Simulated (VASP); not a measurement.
# KB9N9 in VASP: a series of runs

Runs on KB9N9. Level: PBEsol. Tasks: single point.

Everything below comes from runs of VASP 6.6.1. Logs are shortened: lines on timing, memory, paths and dates and some standing lists are left out, and cuts for length are marked.

### Step 1. The cell of the first run

The cell holds a slab with vacuum, 19 atoms: a = 7.530 Å, b = 7.530 Å, c = 11.000 Å, α = 90.00°, β = 90.00°, γ = 120.00°.

### Step 2. Single point, PBEsol, collinear spin

INCAR

```
SYSTEM = KB9N9
ALGO = Normal ; EDIFF = 1E-6
ENCUT = 520 ; GGA = PS
ISIF = 2 ; ISMEAR = -1
ISPIN = 2 ; LASPH = .TRUE.
LCHARG = .FALSE. ; LORBIT = 11
LREAL = Auto ; LWAVE = .FALSE.
MAGMOM = 0 0 0 0 0 0 0 0 0 0 0 0 0 0 0 0 0 0 0.1 ; NBANDS = 60
NELM = 150 ; PREC = Accurate
SIGMA = 0.02
```

KPOINTS

```
k-points
0
G
  2 2 1
  0 0 0
```

POSCAR

```
KB9N9
1.0
    7.5300000000      0.0000000000      0.0000000000
   -3.7650000000      6.5211710000      0.0000000000
    0.0000000000      0.0000000000     11.0000000000
B N K
9 9 1
Direct
   -0.0013142136     -0.0004520660      0.0855466364
   -0.0013539409      0.3329391301      0.0856057273
   -0.0014969637      0.6661205480      0.0857599091
    0.3318496247     -0.0003931809      0.0854731818
    0.3319571273      0.3328555562      0.0856113636
    0.3317621764      0.6660438746      0.0855053636
    0.6654499797     -0.0002758707      0.0852868182
    0.6654259908      0.3330915567      0.0858245455
    0.6654495199      0.6660730105      0.0857984545
    0.2208361274      0.1106788949      0.0855096364
    0.2208247403      0.4439658153      0.0855511818
    0.2208207466      0.7773145345      0.0857971818
    0.5542028250      0.1107071107      0.0858345455
    0.5541964583      0.4439926510      0.0856486364
    0.5542017108      0.7773168347      0.0860989091
    0.8875698254      0.1106982166      0.0855546364
    0.8875251385      0.4440064522      0.0856644545
    0.8875349264      0.7773160679      0.0856710909
    0.5247483428      0.8723758356      0.4491667273
```

Potentials or basis: VASP PAW PBE potentials, release 64 (B, N, K_sv).

The run is started by

```
> cat potpaw_PBE.64/B/POTCAR potpaw_PBE.64/N/POTCAR potpaw_PBE.64/K_sv/POTCAR > POTCAR
> mpirun -np 1 vasp_std > vasp.out
```

OUTCAR:

```text
SYSTEM = KB9N9
   EDIFF = 1E-6
   ENCUT = 520
   GGA = PS
   ISIF = 2
   ISMEAR = -1
   ISPIN = 2
   LASPH = .TRUE.
   LORBIT = 11
   LREAL = Auto
   NELM = 150
   PREC = Accurate

 ion  position               nearest neighbor table
   1  0.999  1.000  0.086-  10 1.45  18 1.45  16 1.45
   2  0.999  0.333  0.086-  11 1.45  17 1.45  16 1.45
   3  0.999  0.666  0.086-  17 1.45  18 1.45  12 1.45
   4  0.332  1.000  0.085-  10 1.45  12 1.45  13 1.45
   5  0.332  0.333  0.086-  10 1.45  14 1.45  11 1.45
   6  0.332  0.666  0.086-  11 1.45  12 1.45  15 1.45
[... 10 lines left out ...]
  17  0.888  0.444  0.086-   8 1.45   3 1.45   2 1.45
  18  0.888  0.777  0.086-   9 1.45   3 1.45   1 1.45
  19  0.525  0.872  0.449-

  LATTYP: Found a hexagonal cell.
 ALAT       =     7.5300000000
 C/A-ratio  =     1.4608233732

  Lattice vectors:

 A1 = (   7.5300000000,   0.0000000000,   0.0000000000)
 A2 = (  -3.7650000000,   6.5211710000,   0.0000000000)
 A3 = (   0.0000000000,   0.0000000000,  11.0000000000)

Analysis of symmetry for initial positions (statically):
=====================================================================
 Subroutine PRICEL returns:
 Original cell was already a primitive cell.

 Routine SETGRP: Setting up the symmetry group for a
 hexagonal supercell.

 Subroutine GETGRP returns: Found  1 space group operations
 (whereof  1 operations were pure point group operations)
 out of a pool of 24 trial point group operations.

The static configuration has the point symmetry C_1 .

Analysis of symmetry for dynamics (positions and initial velocities):
=====================================================================
 Subroutine PRICEL returns:
 Original cell was already a primitive cell.

 Routine SETGRP: Setting up the symmetry group for a
 hexagonal supercell.

 Subroutine GETGRP returns: Found  1 space group operations
 (whereof  1 operations were pure point group operations)
 out of a pool of 24 trial point group operations.

The dynamic configuration has the point symmetry C_1 .

Analysis of structural, dynamic, and magnetic symmetry:
=====================================================================
 Subroutine PRICEL returns:
 Original cell was already a primitive cell.

 Routine SETGRP: Setting up the symmetry group for a
 hexagonal supercell.

 Subroutine GETGRP returns: Found  1 space group operations
 (whereof  1 operations were pure point group operations)
 out of a pool of 24 trial point group operations.

The overall configuration has the point symmetry C_1 .

 Subroutine INISYM returns: Found  1 space group operations
 (whereof  1 operations are pure point group operations),
 and found     1 'primitive' translations

----------------------------------------------------------------------------------------

                                     Primitive cell

  volume of cell :     540.1486

  direct lattice vectors                    reciprocal lattice vectors
     7.530000000  0.000000000  0.000000000     0.132802125  0.076673346  0.000000000
    -3.765000000  6.521171000  0.000000000     0.000000000  0.153346692  0.000000000
     0.000000000  0.000000000 11.000000000     0.000000000  0.000000000  0.090909091

  length of vectors
     7.530000000  7.529999748 11.000000000     0.153346687  0.153346692  0.090909091

  position of ions in fractional coordinates (direct lattice)
     0.998685786  0.999547934  0.085546636
     0.998646059  0.332939130  0.085605727
     0.998503036  0.666120548  0.085759909
     0.331849625  0.999606819  0.085473182
     0.331957127  0.332855556  0.085611364
     0.331762176  0.666043875  0.085505364
[... 11 lines left out ...]
     0.887534926  0.777316068  0.085671091
     0.524748343  0.872375836  0.449166727

  ion indices of the primitive-cell ions
   primitive index   ion index
[... 45 lines left out ...]

 Following reciprocal coordinates:
            Coordinates               Weight
  0.000000  0.000000  0.000000      1.000000
  0.500000 -0.000000  0.000000      1.000000
  0.000000  0.500000  0.000000      1.000000
  0.500000  0.500000  0.000000      1.000000
   k-points           NKPTS =      4   k-points in BZ     NKDIM =      4   number of bands    NBANDS=     60
   number of dos      NEDOS =    301   number of ions     NIONS =     19
   total plane-waves  NPLWV = 263424
   dimension x,y,z NGX =    56 NGY =   56 NGZ =   84
   dimension x,y,z NGXF=   112 NGYF=  112 NGZF=  168
   ions per type =               9   9   1
   NGX,Y,Z   is equivalent  to a cutoff of  12.36, 12.36, 12.70 a.u.
   NGXF,Y,Z  is equivalent  to a cutoff of  24.73, 24.73, 25.39 a.u.
 SYSTEM =  KB9N9
   PREC   = accura    normal or accurate (medium, high low for compatibility)
   ISTART =      0    job   : 0-new  1-cont  2-samecut
   ICHARG =      2    charge: 1-file 2-atom 10-const
   ISPIN  =      2    spin polarized calculation?
   LNONCOLLINEAR =      F non collinear calculations
   LSORBIT =      F    spin-orbit coupling
   LASPH  =      T    aspherical Exc in radial PAW
   ENCUT  =  520.0 eV  38.22 Ry    6.18 a.u.  14.00 14.00 20.45*2*pi/ulx,y,z
   NELM   =    150;   NELMIN=  2; NELMDL= -5     # of ELM steps
   EDIFF  = 0.1E-05   stopping-criterion for ELM
   LREAL  =      T    real-space projection
   EDIFFG = 0.1E-04   stopping-criterion for IOM
   NSW    =      0    number of steps for IOM
   IBRION =     -1    ionic relax: 0-MD 1-quasi-New 2-CG
   NFREE  =      0    steps in history (QN), initial steepest desc. (CG)
   ISIF   =      2    stress and relaxation
   ISYM   =      2    0-nonsym 1-usesym 2-fastsym
   POTIM  = 0.5000    time-step for ionic-motion
   TEBEG  =    0.0;   TEEND  =   0.0 temperature during run
   PSTRESS=    0.0 pullay stress
   NELECT =      81.0000    total number of electrons
   NUPDOWN=      -1.0000    fix difference up-down
   EMIN   =  10.00;   EMAX   =-10.00  energy-range for DOS
   EFERMI =   0.00;   METHOD = LEGACY
   ISMEAR =    -1;   SIGMA  =   0.02  broadening in eV -4-tet -1-fermi 0-gaus
   EFERMI_NEDOS =   21; number of points for ismear=-14 and -15
   IALGO  =     38    algorithm
   IMIX   =      4    mixing-type and parameters
     AMIX     =   0.40;   BMIX     =  1.00
     AMIX_MAG =   1.60;   BMIX_MAG =  1.00
  volume/ion in A,a.u.               =      28.43       191.85
  Fermi-wavevector in a.u.,A,eV,Ry     =   0.869759  1.643606 10.292537  0.756480
  Thomas-Fermi vector in A             =   1.988627
   LORBIT       =     11    0 simple, 1 ext, 2 COOP (PROOUT), +10 PAW based schemes
   GGA     = PS    functional components
   LHFCALC =     F    Hartree Fock is set to
   AEXX    =    0.0000 exact exchange contribution
   IVDW    =     0    specifies the selected vdW correction
   LEPSILON=     F    determine dielectric tensor
   LRPA    =     F    only Hartree local field effects (RPA)
 spin polarized calculation
  energy-cutoff  :      520.00
  volume of cell :      540.15
 maximum number of plane-waves:     14526
   NGX = 29   NGY = 29   NGZ = 41

 number of electron      81.0000007 magnetization       0.0000107

 number of electron      81.0000007 magnetization      -0.0000300

 Free energy of the ion-electron system (eV)
  ---------------------------------------------------
  ext. energy  EPLUGINS =         0.00000000
  ---------------------------------------------------
  free energy    TOTEN  =      -164.80492170 eV

  energy without entropy =     -164.78587173  energy(sigma->0) =     -164.79539672

 E-fermi :   0.6714     XC(G=0):  -5.0582

 val. band max:        0.0353583654   @ k =   0.0000   0.0000   0.0000
 cond. band min:       0.6821256257   @ k =   0.5000   0.5000   0.0000
 fundamental gap:      0.6467672603
 Fermi energy:         0.6713858878

 spin component 1

 k-point     1 :       0.0000    0.0000    0.0000
  band No.  band energies     occupation
      1     -32.5023      1.00000
      2     -20.6612      1.00000
      3     -18.7303      1.00000
      4     -18.7224      1.00000
      5     -18.7204      1.00000
      6     -18.7125      1.00000
[... 209 lines left out ...]
     51       2.8562      0.00000
     52       3.1080      0.00000
 Fermi energy:         0.6713858878

 spin component 2

 k-point     1 :       0.0000    0.0000    0.0000
  band No.  band energies     occupation
      1     -32.5023      1.00000
      2     -20.6612      1.00000
      3     -18.7303      1.00000
      4     -18.7224      1.00000
      5     -18.7204      1.00000
      6     -18.7125      1.00000
[... 209 lines left out ...]
     51       2.8506      0.00000
     52       3.1086      0.00000
 [bands above 52 left out]

------------------------ aborting loop because EDIFF is reached ----------------------------------------

  FORCE on cell =-STRESS in cart. coord.  units (eV):
  Direction    XX          YY          ZZ          XY          YZ          ZX
  --------------------------------------------------------------------------------------
  -------------------------------------------------------------------------------------
  Total       -2.4572141     -2.4594847     -0.6405739     -0.0004076     -0.0012444     -0.0008597
  in kB       -7.2885366     -7.2952714     -1.9000569     -0.0012089     -0.0036912     -0.0025499
  external PRESSURE =      -5.4946216 kB  Pullay stress =       0.0000000 kB

 VOLUME and BASIS-vectors are now :
 -----------------------------------------------------------------------------
  energy-cutoff  :      520.00
  volume of cell :      540.15
      direct lattice vectors                 reciprocal lattice vectors
     7.530000000  0.000000000  0.000000000     0.132802125  0.076673346  0.000000000
    -3.765000000  6.521171000  0.000000000     0.000000000  0.153346692  0.000000000
     0.000000000  0.000000000 11.000000000     0.000000000  0.000000000  0.090909091

 POSITION                                       TOTAL-FORCE (eV/Angst)
 -----------------------------------------------------------------------------------
      3.75681      6.51822      0.94101         0.001351     -0.004984      0.004203
      6.26629      2.17115      0.94166        -0.009003      0.004354     -0.003811
      5.01078      4.34389      0.94336         0.003767      0.003543     -0.009601
     -1.26469      6.51861      0.94020         0.004189     -0.001660      0.014210
      1.24644      2.17061      0.94172         0.003339      0.004536     -0.006200
     -0.00949      4.34339      0.94056        -0.001322     -0.000218      0.003734
[... 11 lines left out ...]
      3.75654      5.06901      0.94238        -0.003205      0.004140      0.010045
      0.66686      5.68891      4.94083         0.000238     -0.001751     -0.009053
 -----------------------------------------------------------------------------------
    total drift:                               -0.000832     -0.002822     -0.005909

  FREE ENERGIE OF THE ION-ELECTRON SYSTEM (eV)
  ---------------------------------------------------
  free  energy   TOTEN  =      -164.8049217047 eV

  energy  without entropy=     -164.7858717266  energy(sigma->0) =     -164.79539672

 total charge

# of ion       s       p       d       tot
------------------------------------------
    1        0.739   1.418   0.000   2.157
    2        0.739   1.418   0.000   2.157
    3        0.739   1.418   0.000   2.158
    4        0.739   1.418   0.000   2.157
    5        0.739   1.418   0.000   2.157
    6        0.739   1.419   0.000   2.157
[... 11 lines left out ...]
   18        1.219   2.781   0.000   4.000
   19        1.980   5.536   0.001   7.517
--------------------------------------------------
tot         19.605  43.321   0.001  62.927

 magnetization (x)

# of ion       s       p       d       tot
------------------------------------------
    1        0.000  -0.000   0.000  -0.000
    2       -0.000   0.000   0.000   0.000
    3        0.000  -0.000   0.000  -0.000
    4        0.000   0.000   0.000   0.000
    5        0.000   0.000   0.000   0.000
    6       -0.000  -0.000   0.000  -0.000
[... 11 lines left out ...]
   18       -0.000   0.000   0.000   0.000
   19       -0.000   0.000   0.000  -0.000
--------------------------------------------------
tot         -0.000   0.000   0.000  -0.000
```

Run time: 8.3 min. Hardware: 1 thread of Intel Xeon 6975P-C (Granite Rapids), shared host; peak memory 0.82 GiB.

Results:

- Free energy: -164.8049 eV
- Largest force: 0.027 eV/Å
- Net moment: 0.00 μB per cell
- Valence electrons inside the program's atomic spheres: B 2.16; N 4.00; K 7.52

Forces on the atoms (eV/Å):
```
B    0.001 -0.005  0.004
B   -0.009  0.004 -0.004
B    0.004  0.004 -0.010
B    0.004 -0.002  0.014
B    0.003  0.005 -0.006
B   -0.001  0.000  0.004
B    0.003  0.001  0.022
B   -0.001 -0.012 -0.025
B   -0.010  0.003 -0.022
N    0.006 -0.002 -0.003
N    0.007  0.008  0.002
N    0.011  0.007 -0.003
N    0.001 -0.010 -0.003
N   -0.003  0.002  0.018
N   -0.006  0.008  0.002
N   -0.011 -0.010 -0.006
N    0.004 -0.003  0.013
N   -0.003  0.004  0.010
K    0.000 -0.002 -0.009
```

Caveat: the k points lie up to 0.48 Å⁻¹ apart; there is no dipole correction, which matters where the two faces differ; the PAW data sets were made with another functional, which shifts forces and pressure a little.

### Step 3. Single point, PBEsol, collinear spin

INCAR

```
SYSTEM = KB9N9
  PREC = Accurate
  ENCUT = 520
  EDIFF = 1E-7
  ISMEAR = -1
  SIGMA = 0.02
  LREAL = Auto
  LASPH = .True.
  NELM = 150
  ALGO = Normal
  ISIF = 2
  LWAVE = .False.
  LCHARG = .True.
  ISPIN = 2
  MAGMOM = 0 0 0 0 0 0 0 0 0 0 0 0 0 0 0 0 0 0 0.1
  LORBIT = 11
  GGA = PS
  LELF = .True.
  LVHAR = .True.
  NBANDS = 60
```

KPOINTS

```
regular mesh
0
Gamma
  2 2 1
  0 0 0
```

POSCAR

```
KB9N9
1.0
    7.5300000000      0.0000000000      0.0000000000
   -3.7650000000      6.5211710000      0.0000000000
    0.0000000000      0.0000000000     11.0000000000
B N K
9 9 1
Direct
   -0.0013986681     -0.0004727679      0.0855350000
   -0.0014147195      0.3329774668      0.0855778182
   -0.0015600388      0.6661364960      0.0857432727
    0.3317032480     -0.0004431719      0.0854545455
    0.3318476603      0.3328629168      0.0855637273
    0.3316461825      0.6660400410      0.0855212727
    0.6653067737     -0.0003290820      0.0851562727
    0.6653192855      0.3331084249      0.0857470000
    0.6653294502      0.6660697902      0.0857359091
    0.2207315997      0.1106727611      0.0854845455
    0.2207231372      0.4439676555      0.0855070000
    0.2207100113      0.7773039535      0.0857203636
    0.5540906097      0.1107002101      0.0858002727
    0.5540879630      0.4439897374      0.0855731818
    0.5540903401      0.7773007333      0.0859817273
    0.8874683316      0.1106917761      0.0855827273
    0.8874265131      0.4440081390      0.0856349091
    0.8874325330      0.7773080939      0.0856547273
    0.5683163161      0.9141487012      0.4499351818
```

Potentials or basis: VASP PAW PBE potentials, release 64 (B, N, K_sv).

The run is started by

```
> cat potpaw_PBE.64/B/POTCAR potpaw_PBE.64/N/POTCAR potpaw_PBE.64/K_sv/POTCAR > POTCAR
> mpirun -np 1 vasp_std > vasp.out
```

Wall time 8.2 min (1 thread of Intel Xeon 6975P-C (Granite Rapids), shared host); peak memory 0.84 GiB.

Results (log left out):

```
Free energy                                           : -164.8047 eV
Largest force                                         : 0.027 eV/Å
Net moment                                            : 0.00 μB per cell
Valence electrons inside the program's atomic spheres : B 2.16; N 4.00; K 7.52
```

Forces on the atoms (eV/Å):
```
B    0.000 -0.005  0.002
B   -0.010  0.003 -0.004
B    0.002  0.004 -0.011
B    0.005 -0.002  0.012
B    0.003  0.004 -0.005
B   -0.001  0.002  0.000
B    0.004  0.001  0.027
B    0.000 -0.013 -0.023
B   -0.009  0.004 -0.021
N    0.006 -0.002 -0.002
N    0.007  0.006  0.004
N    0.012  0.008 -0.001
N    0.003 -0.010 -0.005
N   -0.003  0.002  0.017
N   -0.006  0.011  0.001
N   -0.013 -0.011 -0.007
N    0.003 -0.005  0.013
N   -0.004  0.005  0.010
K    0.003 -0.002 -0.007
```

Levels at points of the mesh, in eV from the Fermi level:
Spin up:
| k point | band 36 | band 37 | band 38 | band 39 | band 40 | band 41 | band 42 | band 43 | band 44 | band 45 |
| --- | --- | --- | --- | --- | --- | --- | --- | --- | --- | --- |
| (0.00, 0.00, 0.00) | -6.33 | -5.06 | -5.06 | -3.75 | -3.74 | -0.64 | 0.86 | 0.87 | 1.33 | 1.69 |
| (0.50, 0.00, 0.00) | -4.84 | -4.83 | -4.82 | -4.81 | -4.65 | 0.01 | 0.59 | 0.96 | 1.61 | 1.64 |
| (0.00, 0.50, 0.00) | -4.84 | -4.83 | -4.82 | -4.81 | -4.65 | 0.01 | 0.59 | 0.96 | 1.62 | 1.63 |
| (0.50, 0.50, 0.00) | -4.84 | -4.83 | -4.82 | -4.81 | -4.65 | 0.01 | 0.59 | 0.96 | 1.61 | 1.64 |
Spin down:
| k point | band 36 | band 37 | band 38 | band 39 | band 40 | band 41 | band 42 | band 43 | band 44 | band 45 |
| --- | --- | --- | --- | --- | --- | --- | --- | --- | --- | --- |
| (0.00, 0.00, 0.00) | -6.33 | -5.06 | -5.06 | -3.75 | -3.74 | -0.64 | 0.86 | 0.87 | 1.33 | 1.69 |
| (0.50, 0.00, 0.00) | -4.84 | -4.83 | -4.82 | -4.81 | -4.65 | 0.01 | 0.59 | 0.96 | 1.61 | 1.64 |
| (0.00, 0.50, 0.00) | -4.84 | -4.83 | -4.82 | -4.81 | -4.65 | 0.01 | 0.59 | 0.96 | 1.62 | 1.63 |
| (0.50, 0.50, 0.00) | -4.84 | -4.83 | -4.82 | -4.81 | -4.65 | 0.01 | 0.59 | 0.96 | 1.61 | 1.64 |

Caveat: the k points lie up to 0.48 Å⁻¹ apart; there is no dipole correction, which matters where the two faces differ; the PAW data sets were made with another functional, which shifts forces and pressure a little.
